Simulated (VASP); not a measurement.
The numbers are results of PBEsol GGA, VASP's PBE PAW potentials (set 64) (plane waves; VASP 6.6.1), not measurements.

Input for VASP

**INCAR**
```
SYSTEM = Na2CN2
PREC = Accurate
ENCUT = 520
EDIFF = 1E-7
NELM = 100
ALGO = Normal
LREAL = .FALSE.
LASPH = .TRUE.
ISMEAR = 0
SIGMA = 0.01
GGA = PS
LWAVE = .FALSE.
LCHARG = .FALSE.
LOPTICS = .TRUE.
NBANDS = 54
NEDOS = 1001
CSHIFT = 0.1
```

**KPOINTS**
```
Automatic mesh
0
Gamma
8 8 6
0 0 0
```

**POSCAR**
```
Na2CN2
1
    2.5009574206    -2.4762475499     0.0031342154
    2.5009574206     2.4762475499     0.0031342154
   -1.8615093336     0.0000000000     5.2049336411
Na C N
2 1 2
Direct
  0.3245937686   0.3245937686   0.6903463580
  0.6754062314   0.6754062314   0.3096536420
  0.0000000000   0.0000000000   0.0000000000
  0.1568163164   0.1568163164   0.2282399877
  0.8431836836   0.8431836836   0.7717600123
```

POTCAR, in this order: Na_pv C N (PBE.64 set). Program: vasp_std.

### Question
Estimate the energy per atom (σ→0), band gap (on the k-mesh).

### Answer

- energy per atom (σ→0) = -6.400 eV/atom
- band gap (on the k-mesh) = 3.04 eV

File OSZICAR:
```
...
DAV:   9    -0.320008640443E+02    0.17927E-02   -0.92184E-03 14328   0.324E-01    0.228E-01
DAV:  10    -0.320018422075E+02   -0.97816E-03   -0.11722E-03 14420   0.123E-01    0.111E-01
DAV:  11    -0.320020723760E+02   -0.23017E-03   -0.14572E-04 14736   0.489E-02    0.173E-02
DAV:  12    -0.320020862362E+02   -0.13860E-04   -0.26841E-05 14658   0.229E-02    0.791E-03
DAV:  13    -0.320020877373E+02   -0.15011E-05   -0.28206E-06 14050   0.629E-03    0.197E-03
DAV:  14    -0.320020877710E+02   -0.33655E-07   -0.17447E-07 15352   0.148E-03
   1 F= -.32002088E+02 E0= -.32002088E+02  d E =-.465698E-37
 imaginary and real dielectric function
```

The structure comes from a computed database's Na2CN2 entry (C2/m); how it stands against other phases isn't given here. It was relaxed first.
